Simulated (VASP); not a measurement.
Runs of VASP 6.6.1 on Cu5C2. The cell holds a slab with vacuum, 7 atoms: a = 2.556 Å, b = 2.556 Å, c = 24.448 Å, α = 90.00°, β = 90.00°, γ = 120.00°. The cell was built by a generator and needn't be a form met in nature.

```tsv
level	gap on the mesh (eV)	largest force (eV/Å)
optB86b-vdW	none	0.15
rev-vdW-DF2	none	0.13
vdW-DF	none	0.29
vdW-DF2	none	(b)
optB88-vdW	none	(a)
```

Alike in all rows: task single point; potentials or basis VASP PAW PBE potentials, release 64 (Cu, C); no spin polarisation; cell as given; k mesh 12 × 12 × 1; cutoff (eV) 520; smearing fermi-dirac 0.05 eV.

Question: Estimate the missing entries.

Answer: (a) 0.07; (b) 0.48.

Caveats: the PAW data sets were made with another functional, which shifts forces and pressure a little.

A gap of «none» marks a metal or a gap under the smearing width.

Timing: 5 timed runs behind this (inputs of 7 atoms) took 8.1 to 8.5 min of wall time each (median 8.2 min), on one MPI rank of Intel Xeon Platinum 8488C (Sapphire Rapids). The hosts were shared with other jobs.
